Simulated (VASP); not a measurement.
Data:

```
CELL_PARAMETERS angstrom
      3.46600     0.00000     0.00000
      0.00000     3.46600     0.00000
      0.00000     0.00000    11.07181
ATOMIC_POSITIONS crystal
  Ge 0.00000 0.00000 0.50000
  Ge 0.50000 0.50000 0.00000
  S  0.00000 0.50000 0.87197
  S  0.00000 0.50000 0.37197
  S  0.50000 0.00000 0.62803
  S  0.50000 0.00000 0.12803
```

Calculation: PBEsol GGA, VASP's PBE PAW potentials (set 64) (plane waves; VASP). Numerical set-up: 400 eV cut-off, 12×12×4 Γ-centred mesh, Gaussian smearing of 0.010 eV, potentials Ge_d S.

Task: The job: GeS₂ (space group P4_2/nmc), 6 atoms, PBEsol, optics run with many empty bands, 400 eV, 12×12×4 Γ-centred mesh. Roughly how much core time does it take on a busy server core?

Result: About 10 core-minutes (one run on a shared machine, a rough figure). It had 84 irreducible k-points, 93 bands, up to 2440 plane waves and 14 electronic steps.

The structure comes from a computed database's GeS2 entry (P4_2/nmc); how it stands against other phases isn't given here. It was relaxed first.
